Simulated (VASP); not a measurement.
## TiH₂ (space group I4/mmm): computed properties

Computed with PBEsol GGA, VASP's PBE PAW potentials (set 64) (plane waves; VASP).

```yaml
space_group: I4/mmm (139)
cell: a = 3.1668 Å, b = 3.1668 Å, c = 4.1333 Å, α = 90.00°, β = 90.00°, γ = 90.00°
volume_per_atom: 6.91 Å³/atom
band gap (over mesh and band path): none (metal, semimetal or under 0.01 eV)
hill_bulk_modulus: 155 GPa
hill_shear_modulus: 24.8 GPa
Poisson's ratio: 0.424
band_gap_with_spin_orbit_coupling: none (metallic)
density: 4.00 g/cm³
optical Γ-point spectrum: 1157 (×2), 1220, 1307 (×2), 1388 cm⁻¹
C11: 240 GPa
C12: 110 GPa
C13: 134 GPa
C33: 169 GPa
C44: 21.0 GPa
C66: 11.4 GPa
```

```cif
data_H4Ti2
_chemical_formula_sum 'H4 Ti2'
_space_group_name_H-M_alt 'I4/mmm'
_space_group_IT_number 139
_space_group_name_Hall '-I 4 2'
_cell_length_a 3.16685
_cell_length_b 3.16685
_cell_length_c 4.13325
_cell_angle_alpha 90.000
_cell_angle_beta 90.000
_cell_angle_gamma 90.000
loop_
_atom_site_label
_atom_site_type_symbol
_atom_site_symmetry_multiplicity
_atom_site_Wyckoff_symbol
_atom_site_fract_x
_atom_site_fract_y
_atom_site_fract_z
_atom_site_occupancy
H1 H 4 d 0.00000 0.50000 0.25000 1
Ti1 Ti 2 a 0.00000 0.00000 0.00000 1
```
(The calculation used a cell of 3 atoms; values per cell refer to that cell.)

Finite-difference elastic constants of metals are sensitive to mesh and smearing; shear constants can be off by tens of GPa.

The structure comes from a measured TiH2 entry (I4/mmm) of the Crystallography Open Database, whose conditions weren't checked. It was relaxed first. Symmetry was kept, so distortions that lower it aren't found.
